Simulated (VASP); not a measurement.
VASP runs on CeO2 (space group Fm-3m) share one base input (PBE GGA, plane waves, VASP's PBE PAW potentials (set 64)) and change the settings named in each case.

### INCAR
```
# general
SYSTEM  = CeO2
PREC    = Accurate
ENCUT   = 400
LREAL   = .False.
LASPH   = .True.

# electronic loop
EDIFF   = 1E-6   # SCF stop (eV)
NELM    = 100
ALGO    = Normal   # blocked Davidson
LMAXMIX = 6

# smearing
ISMEAR  = -1   # Fermi-Dirac
SIGMA   = 0.01   # width (eV)

# functional
GGA     = PE   # PBE

# ions
ISIF    = 2   # forces and stress, cell fixed

# output
LWAVE   = .False.
LCHARG  = .False.
```

### POSCAR
```
CeO2
3.8796020
  0.0000000000   0.7071068115   0.7071068115
  0.7071068115   0.0000000000   0.7071068115
  0.7071068115   0.7071068115   0.0000000000
Ce O
1 2
direct
  0.0000000000   0.0000000000   0.0000000000
  0.2500000000   0.2500000000   0.2500000000
  0.7500000000   0.7500000000   0.7500000000
```

File KPOINTS:
```
Automatic mesh
0
Gamma
7 7 7
0 0 0
```

POTCAR, in this order: Ce O (PBE.64 set). Program: vasp_std.

### Question
The input is changed, and against the base run the energy per atom (σ→0) hardly moves; the pressure hardly moves; the band gap rises by 0.12 eV. Which change was made?
(A) GGA_COMPAT = .FALSE., LNONCOLLINEAR = .TRUE., LSORBIT = .TRUE., MAGMOM = 0.0 0.0 0.0 0.0 0.0 0.0 0.0 0.0 0.0, program vasp_ncl
(B) KPOINTS 5×5×5 Γ-centred mesh
(C) GGA = PS
(D) LDAU = .TRUE., LDAUJ = 0 0, LDAUL = 3 -1, LDAUTYPE = 2, LDAUU = 2.0 0

### Answer
B, KPOINTS 5×5×5 Γ-centred mesh

At this cut-off the stress carries a Pulay error, which pulls relaxed volumes low. Gaps are read on the run's mesh, which can miss a band edge.

The structure comes from a computed database's CeO2 entry; how it stands against other phases isn't given here. The cell was not relaxed at this level, and it may have been scaled. The run is not spin-polarised, so no magnetic state was tried.
